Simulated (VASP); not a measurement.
VASP runs on NiAl (CsCl type) share one base input (PBE GGA, plane waves, VASP's PBE PAW potentials (set 64)) and change the settings named in each case.

**INCAR**
```
ALGO=Normal
EDIFF=1E-6
ENCUT=400
GGA=PE
ISIF=2
ISMEAR=1
LASPH=T
LCHARG=F
LMAXMIX=4
LREAL=F
LWAVE=F
NELM=100
PREC=Accurate
SIGMA=0.1
SYSTEM=NiAl
```

### KPOINTS
```
Automatic mesh
0
Gamma
11 11 11
0 0 0
```

### POSCAR
```
NiAl
1
    2.9656080000     0.0000000000     0.0000000000
    0.0000000000     2.9478510000     0.0000000000
    0.0000000000     0.0000000000     2.9100140000
Al Ni
1 1
Direct
  0.5000000000   0.5000000000   0.5000000000
  0.0094750000   0.0000000000   0.0000000000
```

POTCAR, in this order: Al Ni (PBE.64 set). Program: vasp_std.

| change | E(σ→0) (eV/atom) | largest force (eV/Å) | −TS (eV) |
|---|---|---|---|
| base run | -5.2532 | 0.131 | -0.0004 |
| ISMEAR = 0, NELECT = 12.5, SIGMA = 0.05 | -7.4795 | 0.140 | -0.0014 |
| ISMEAR = 0, NELECT = 12.9, SIGMA = 0.05 | -5.7119 | 0.132 | -0.0009 |
| ISMEAR = 0, NELECT = 12.98, SIGMA = 0.05 | -5.3455 | 0.131 | -0.0014 |
| ISMEAR = 0, NELECT = 13.02, SIGMA = 0.05 | -5.1607 | 0.130 | -0.0015 |
| ISMEAR = 0, NELECT = 13.1, SIGMA = 0.05 | -4.7886 | 0.129 | -0.0015 |
| ISMEAR = 0, NELECT = 13.5, SIGMA = 0.05 | -2.8483 | 0.122 | -0.0012 |
 Charged cells carry a uniform compensating background. Their energies depend on the arbitrary zero of the average potential, so the fall in energy as electrons are removed does not mean that the charged cell is more stable.

Left out are runs that ran out of time, are held back, or changed the cell or the kind of run, fixed moments of cells without a moment, rows past the twelfth, gaps on odd meshes, pressures of charged cells and columns that move by less than the noise.

The compound is NiAl in the CsCl type structure. The cell was not relaxed at this level, it is distorted from the ideal structure. The run is not spin-polarised, so no magnetic state was tried. The neutral cell has an odd electron count and the run is not spin-polarised, which forces a metal.
